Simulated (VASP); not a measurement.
All values below come from PBE GGA, VASP's PBE PAW potentials (set 64) (plane waves; VASP).

A VASP calculation is set up with these files.

POSCAR:
```
Rh32O
1
    7.6475670479     0.0000000000     0.0000000000
    0.0000000000     7.6475670479     0.0000000000
   -0.0000000000    -0.0000000000     7.6475670479
Rh O
32 1
Direct
  0.5004010000   0.0016430000  -0.0016510000
  0.7500850000   0.2531020000   0.0031290000
  0.7470440000  -0.0023110000   0.2464590000
 -0.0004670000  -0.0037120000  -0.0003410000
  0.2511770000   0.2482510000   0.0013910000
  0.5007170000   0.4962420000   0.0004650000
  0.7480990000   0.7493300000  -0.0017090000
  0.2515250000  -0.0004700000   0.2472910000
  0.5003520000   0.2522130000   0.2484710000
  0.7478050000   0.4991160000   0.2534450000
  0.5037580000   0.0013610000   0.5031800000
  0.7527300000   0.2490370000   0.4967810000
  0.7512110000   0.0004570000   0.7489070000
 -0.0021710000   0.4992620000  -0.0002450000
  0.2481780000   0.7483560000  -0.0003340000
  0.0028460000   0.2506810000   0.2482910000
  0.2482470000   0.4996420000   0.2476740000
  0.4976420000   0.7501110000   0.2467410000
 -0.0001300000  -0.0010880000   0.5016400000
  0.2519480000   0.2515090000   0.5014940000
  0.4990020000   0.5013270000   0.4987360000
  0.7505750000   0.7486250000   0.4995670000
  0.2465380000  -0.0020320000   0.7537230000
  0.4978730000   0.2515120000   0.7511880000
  0.7517680000   0.4998030000   0.7507630000
 -0.0034190000   0.7466250000   0.2476230000
 -0.0027480000   0.4968430000   0.4970730000
  0.2504210000   0.7475350000   0.5035690000
  0.0014340000   0.2503240000   0.7516360000
  0.2481360000   0.5033690000   0.7526780000
  0.5017870000   0.7498440000   0.7527010000
  0.0019320000   0.7512660000   0.7532680000
  0.2510550000   0.4989420000   0.5004170000
```

File KPOINTS:
```
Regular mesh
0
Monkhorst-Pack
2 2 2
0 0 0
```

INCAR:
```
# general
SYSTEM =Rh32O
PREC   =Normal
ENCUT  =400   # plane-wave cut-off (eV)
LREAL  =Auto   # projection in real space or not
LASPH  =.TRUE.
ISYM   =0

# electronic loop
EDIFF  =1E-5   # SCF stop (eV)
NELM   =100
NELMIN =4
ALGO   =Fast   # Davidson, then RMM-DIIS
LMAXMIX=4   # l cut-off of mixed one-centre charges

# smearing
ISMEAR =1
SIGMA  =0.1

# functional
GGA    =PE   # PBE

# ions
IBRION =2   # conjugate gradients
NSW    =60   # most ionic steps
ISIF   =2   # forces and stress, cell fixed
EDIFFG =-0.03

# output
LWAVE  =.FALSE.
LCHARG =.FALSE.
```

POTCAR, in this order: Rh O (PBE.64 set). Program: vasp_std.

What VASP printed:

OSZICAR:
```
...
RMM:   8    -0.235391705233E+03    0.36277E-05   -0.21862E-05   889   0.793E-03
   7 F= -.23539171E+03 E0= -.23538941E+03  d E =-.645349E-02
       N       E                     dE             d eps       ncg     rms          rms(c)
DAV:   1    -0.235392400619E+03   -0.69176E-03   -0.35797E-01  1408   0.122E+00    0.887E-02
RMM:   2    -0.235392581714E+03   -0.18109E-03   -0.18558E-03  1408   0.144E-01    0.840E-02
RMM:   3    -0.235392571023E+03    0.10691E-04   -0.30718E-04  1431   0.469E-02    0.716E-02
RMM:   4    -0.235392579667E+03   -0.86446E-05   -0.13346E-04  1415   0.252E-02    0.736E-02
RMM:   5    -0.235392537828E+03    0.41839E-04   -0.67613E-05  1255   0.185E-02    0.261E-02
RMM:   6    -0.235392535658E+03    0.21699E-05   -0.34457E-05   973   0.123E-02
   8 F= -.23539254E+03 E0= -.23539030E+03  d E =-.728392E-02
       N       E                     dE             d eps       ncg     rms          rms(c)
DAV:   1    -0.235392583320E+03   -0.45492E-04   -0.46436E-02  1456   0.440E-01    0.332E-02
RMM:   2    -0.235392632711E+03   -0.49391E-04   -0.27691E-04  1408   0.532E-02    0.631E-02
RMM:   3    -0.235392603718E+03    0.28993E-04   -0.51901E-05  1199   0.191E-02    0.213E-02
RMM:   4    -0.235392606792E+03   -0.30739E-05   -0.21520E-05   825   0.954E-03
   9 F= -.23539261E+03 E0= -.23539041E+03  d E =-.735505E-02
       N       E                     dE             d eps       ncg     rms          rms(c)
DAV:   1    -0.235394590772E+03   -0.19871E-02   -0.11258E+00  1408   0.216E+00    0.166E-01
RMM:   2    -0.235395208089E+03   -0.61732E-03   -0.55726E-03  1408   0.254E-01    0.177E-01
RMM:   3    -0.235395056331E+03    0.15176E-03   -0.93039E-04  1422   0.841E-02    0.127E-01
RMM:   4    -0.235395127311E+03   -0.70980E-04   -0.44916E-04  1418   0.466E-02    0.151E-01
RMM:   5    -0.235394937377E+03    0.18993E-03   -0.25914E-04  1419   0.376E-02    0.377E-02
RMM:   6    -0.235394942172E+03   -0.47951E-05   -0.10712E-04  1406   0.212E-02    0.379E-02
RMM:   7    -0.235394929426E+03    0.12747E-04   -0.33132E-05   968   0.124E-02    0.116E-02
RMM:   8    -0.235394928862E+03    0.56378E-06   -0.90331E-06   804   0.588E-03
  10 F= -.23539493E+03 E0= -.23539275E+03  d E =-.232207E-02
       N       E                     dE             d eps       ncg     rms          rms(c)
DAV:   1    -0.235395048345E+03   -0.11892E-03   -0.10166E-01  1408   0.650E-01    0.500E-02
RMM:   2    -0.235395103917E+03   -0.55573E-04   -0.50801E-04  1408   0.763E-02    0.516E-02
RMM:   3    -0.235395093981E+03    0.99359E-05   -0.87793E-05  1427   0.252E-02    0.386E-02
RMM:   4    -0.235395100060E+03   -0.60787E-05   -0.41884E-05  1034   0.140E-02
  11 F= -.23539510E+03 E0= -.23539290E+03  d E =-.249327E-02
       N       E                     dE             d eps       ncg     rms          rms(c)
DAV:   1    -0.235395365442E+03   -0.27146E-03   -0.34685E-01  1408   0.120E+00    0.853E-02
RMM:   2    -0.235395529985E+03   -0.16454E-03   -0.17648E-03  1408   0.141E-01    0.882E-02
RMM:   3    -0.235395523366E+03    0.66188E-05   -0.30703E-04  1465   0.451E-02    0.636E-02
RMM:   4    -0.235395531631E+03   -0.82643E-05   -0.12844E-04  1399   0.249E-02    0.688E-02
RMM:   5    -0.235395488757E+03    0.42873E-04   -0.70810E-05  1335   0.199E-02    0.211E-02
RMM:   6    -0.235395491350E+03   -0.25929E-05   -0.31140E-05   951   0.115E-02
  12 F= -.23539549E+03 E0= -.23539335E+03  d E =-.391290E-03
       N       E                     dE             d eps       ncg     rms          rms(c)
DAV:   1    -0.235395543039E+03   -0.54282E-04   -0.26489E-02  1408   0.332E-01    0.260E-02
RMM:   2    -0.235395572921E+03   -0.29882E-04   -0.15937E-04  1407   0.410E-02    0.519E-02
RMM:   3    -0.235395552192E+03    0.20729E-04   -0.28501E-05   834   0.147E-02    0.171E-02
RMM:   4    -0.235395552406E+03   -0.21368E-06   -0.10754E-05   708   0.741E-03
  13 F= -.23539555E+03 E0= -.23539340E+03  d E =-.452346E-03
       N       E                     dE             d eps       ncg     rms          rms(c)
DAV:   1    -0.235395580809E+03   -0.28617E-04   -0.16568E-01  1408   0.829E-01    0.532E-02
RMM:   2    -0.235395676357E+03   -0.95548E-04   -0.85023E-04  1408   0.978E-02    0.724E-02
RMM:   3    -0.235395649663E+03    0.26695E-04   -0.14124E-04  1422   0.319E-02    0.350E-02
RMM:   4    -0.235395659772E+03   -0.10109E-04   -0.57942E-05  1206   0.162E-02    0.512E-02
RMM:   5    -0.235395639798E+03    0.19974E-04   -0.32758E-05   953   0.131E-02    0.187E-02
RMM:   6    -0.235395638257E+03    0.15408E-05   -0.15405E-05   794   0.865E-03
  14 F= -.23539564E+03 E0= -.23539347E+03  d E =-.858513E-04
       N       E                     dE             d eps       ncg     rms          rms(c)
DAV:   1    -0.235395682836E+03   -0.43038E-04   -0.25223E-02  1408   0.323E-01    0.220E-02
RMM:   2    -0.235395705954E+03   -0.23119E-04   -0.13785E-04  1404   0.387E-02    0.437E-02
RMM:   3    -0.235395691577E+03    0.14378E-04   -0.23441E-05   760   0.133E-02    0.146E-02
RMM:   4    -0.235395691929E+03   -0.35279E-06   -0.87112E-06   708   0.655E-03
  15 F= -.23539569E+03 E0= -.23539353E+03  d E =-.139523E-03
       N       E                     dE             d eps       ncg     rms          rms(c)
DAV:   1    -0.235395677551E+03    0.14026E-04   -0.70428E-02  1408   0.542E-01    0.352E-02
RMM:   2    -0.235395718231E+03   -0.40680E-04   -0.35573E-04  1408   0.635E-02    0.482E-02
RMM:   3    -0.235395706507E+03    0.11724E-04   -0.57288E-05  1362   0.207E-02    0.229E-02
RMM:   4    -0.235395711235E+03   -0.47282E-05   -0.23725E-05   866   0.107E-02
  16 F= -.23539571E+03 E0= -.23539353E+03  d E =-.193059E-04
       N       E                     dE             d eps       ncg     rms          rms(c)
DAV:   1    -0.235395736706E+03   -0.30199E-04   -0.12438E-02  1456   0.229E-01    0.180E-02
RMM:   2    -0.235395767636E+03   -0.30930E-04   -0.10378E-04  1400   0.307E-02    0.541E-02
RMM:   3    -0.235395741759E+03    0.25878E-04   -0.23332E-05   728   0.130E-02    0.140E-02
RMM:   4    -0.235395740569E+03    0.11901E-05   -0.44073E-06   704   0.486E-03
  17 F= -.23539574E+03 E0= -.23539358E+03  d E =-.486392E-04
       N       E                     dE             d eps       ncg     rms          rms(c)
DAV:   1    -0.235395742252E+03   -0.49351E-06   -0.30946E-04  1472   0.364E-02    0.106E-02
RMM:   2    -0.235395751878E+03   -0.96258E-05   -0.19412E-05   740   0.103E-02    0.334E-02
RMM:   3    -0.235395741788E+03    0.10090E-04   -0.87726E-06   704   0.756E-03    0.768E-03
RMM:   4    -0.235395741410E+03    0.37794E-06   -0.10446E-06   557   0.226E-03
  18 F= -.23539574E+03 E0= -.23539358E+03  d E =-.494809E-04
       N       E                     dE             d eps       ncg     rms          rms(c)
DAV:   1    -0.235395734611E+03    0.71776E-05   -0.30913E-02  1408   0.365E-01    0.222E-02
RMM:   2    -0.235395753602E+03   -0.18992E-04   -0.17585E-04  1408   0.433E-02    0.288E-02
RMM:   3    -0.235395749371E+03    0.42313E-05   -0.26218E-05   860   0.141E-02    0.150E-02
RMM:   4    -0.235395750697E+03   -0.13258E-05   -0.92359E-06   713   0.665E-03
  19 F= -.23539575E+03 E0= -.23539358E+03  d E =-.928671E-05
       N       E                     dE             d eps       ncg     rms          rms(c)
DAV:   1    -0.235395759705E+03   -0.10334E-04   -0.74353E-03  1408   0.179E-01    0.124E-02
RMM:   2    -0.235395775334E+03   -0.15628E-04   -0.59335E-05  1373   0.234E-02    0.371E-02
RMM:   3    -0.235395763226E+03    0.12108E-04   -0.11764E-05   708   0.940E-03    0.834E-03
RMM:   4    -0.235395763002E+03    0.22359E-06   -0.21688E-06   705   0.342E-03
  20 F= -.23539576E+03 E0= -.23539360E+03  d E =-.215918E-04
```

**OUTCAR**
```
------------------------ aborting loop because EDIFF is reached ----------------------------------------
  FORCE on cell =-STRESS in cart. coord.  units (eV):
  Direction    XX          YY          ZZ          XY          YZ          ZX
  --------------------------------------------------------------------------------------
  Total       16.7445249     16.8163048     16.7578632      0.0210087      0.0117594     -0.0068360
  in kB       59.9809767     60.2381010     60.0287560      0.0752559      0.0421237     -0.0244874
  external PRESSURE =      60.0826112 kB  Pullay stress =       0.0000000 kB
  volume of cell :      447.27
      direct lattice vectors                 reciprocal lattice vectors
     7.647567048  0.000000000  0.000000000     0.130760540  0.000000000  0.000000000
     0.000000000  7.647567048  0.000000000     0.000000000  0.130760540  0.000000000
     0.000000000  0.000000000  7.647567048     0.000000000  0.000000000  0.130760540
 POSITION                                       TOTAL-FORCE (eV/Angst)
 -----------------------------------------------------------------------------------
      3.82438      7.64673      0.00044         0.012608      0.008246     -0.007915
      5.73469      1.90807      0.00061        -0.001710      0.000425      0.001627
      5.73525      7.64678      1.91110         0.004630     -0.002331     -0.003192
      7.64501      7.64581      0.00057        -0.002854      0.000181     -0.002421
      1.91109      1.87947      0.00084        -0.001577     -0.002688     -0.003245
      3.85101      3.82152      0.00114        -0.002213     -0.003563      0.001694
      5.73533      5.73598      0.00015         0.019191     -0.004468     -0.005193
      1.91076      7.64403      1.88452         0.000353     -0.000715      0.003091
      3.84754      1.88340      1.88768        -0.002444     -0.001361      0.001858
      5.73380      3.82063      1.88427         0.001917      0.004604      0.002719
      3.85098      7.64368      3.82477         0.001412      0.001165     -0.000192
      5.73506      1.87949      3.82421         0.001352     -0.002512      0.001416
      5.73514      7.64631      5.73746        -0.000744      0.000267      0.006167
      7.61784      3.82056      0.00111        -0.000689      0.000290      0.003304
      1.91042      5.76088      0.00181        -0.006492      0.001627     -0.002700
      7.62056      1.88289      1.88741         0.003823     -0.001788      0.003260
      1.91075      3.82101      1.78103         0.001593     -0.000952     -0.003207
      3.84848      5.75668      1.88751        -0.000559      0.000831     -0.002015
      7.61860      7.64350      3.82494        -0.003987     -0.000539      0.000290
      1.91084      1.77500      3.82441        -0.000001     -0.000838      0.000371
      3.95479      3.82163      3.82471        -0.004286     -0.003210     -0.001674
      5.73501      5.76093      3.82412        -0.001248      0.000475      0.008234
      1.91106      7.64365      5.76504        -0.003736     -0.002712      0.000308
      3.84767      1.88301      5.76150        -0.000603      0.001324      0.003212
      5.73391      3.82121      5.76471        -0.002027     -0.002581     -0.000730
      7.62108      5.75700      1.88766        -0.000180      0.000900     -0.000152
      7.51352      3.82118      3.82454        -0.002486      0.001231      0.001996
      1.91155      5.86532      3.82444        -0.001654     -0.000994      0.000013
      7.62152      1.88263      5.76186        -0.002421      0.004240      0.000114
      1.91063      3.82160      5.87015         0.000625     -0.003132     -0.002742
      3.84764      5.75751      5.76285         0.002082      0.002949     -0.007531
      7.62116      5.75686      5.76194        -0.002482      0.001897      0.001397
      1.91062      3.81860      3.82580        -0.005193      0.003731      0.001838
 -----------------------------------------------------------------------------------
    total drift:                                0.094519      0.182847     -0.082799
  FREE ENERGIE OF THE ION-ELECTRON SYSTEM (eV)
  ---------------------------------------------------
  free  energy   TOTEN  =      -235.3957630021 eV

  energy  without entropy=     -235.3892693376  energy(sigma->0) =     -235.39359845

 reached required accuracy - stopping structural energy minimisation
```
(Selected blocks of OUTCAR.)

File CONTCAR:
```
Rh32O
   1.00000000000000
     7.6475670479000000    0.0000000000000000    0.0000000000000000
     0.0000000000000000    7.6475670479000000    0.0000000000000000
     0.0000000000000000    0.0000000000000000    7.6475670479000000
  Rh              O
    32     1
Direct
     0.5000782999923640    0.9998900395768524    0.0000575516761290
     0.7498712130862056    0.2495008664382202    0.0000803397012661
     0.7499449694839604    0.9998972588076867    0.2498963408114669
     0.9996650805572745    0.9997705064723703    0.0000751250355317
     0.2498955794565779    0.2457601920244480    0.0001099092111681
     0.5035601121650609    0.4997045003279750    0.0001495880099025
     0.7499543374756572    0.7500392577536549    0.0000192411788020
     0.2498516814520450    0.9995370243464738    0.2464212685366867
     0.5031063007232530    0.2462749848237351    0.2468342565364935
     0.7497548957804602    0.4995876551214754    0.2463880581100602
     0.5035560720091951    0.9994920541713047    0.5001291037489201
     0.7499191227471902    0.2457628405349820    0.5000558065563213
     0.7499295507611616    0.9998356165941369    0.7502337941647329
     0.9961131026983593    0.4995785548341239    0.0001454334818812
     0.2498070320537641    0.7532953488108566    0.0002365574972399
     0.9964686080647752    0.2462073831598492    0.2467989428334864
     0.2498507696898747    0.4996371291803491    0.2328882046471768
     0.5032289848782275    0.7527469866600156    0.2468123070296188
     0.9962127118627396    0.9994680446981352    0.5001509024558042
     0.2498619616839901    0.2320993441866328    0.5000823457313016
     0.5171309881203231    0.4997181602897153    0.5001215872768476
     0.7499123911161489    0.7533029276020835    0.5000434197442156
     0.2498915522702503    0.9994877202695036    0.7538401483157346
     0.5031240418452797    0.2462228792805597    0.7533768880233394
     0.7497690164105569    0.4996634617874949    0.7537966122124403
     0.9965364048080878    0.7527885316527038    0.2468317266687363
     0.9824718699415946    0.4996590671593930    0.5000990896366958
     0.2499552346955561    0.7669517654428181    0.5000863125383674
     0.9965943685597586    0.2461733527771764    0.7534234052253176
     0.2498344890674756    0.4997147280025748    0.7675842582325124
     0.5031192724815160    0.7528547904704654    0.7535533426118961
     0.9965476303101145    0.7527704611255253    0.7534349280446121
     0.2498333537512018    0.4993215656167120    0.5002642045152961
```

At this cut-off the stress carries a Pulay error, which pulls relaxed volumes low.

The cell is a supercell with a defect, built from Rh (fcc): O in an octahedral interstitial site, an end point of a hop between such sites. The run is not spin-polarised, so no state with unpaired spins was tried.
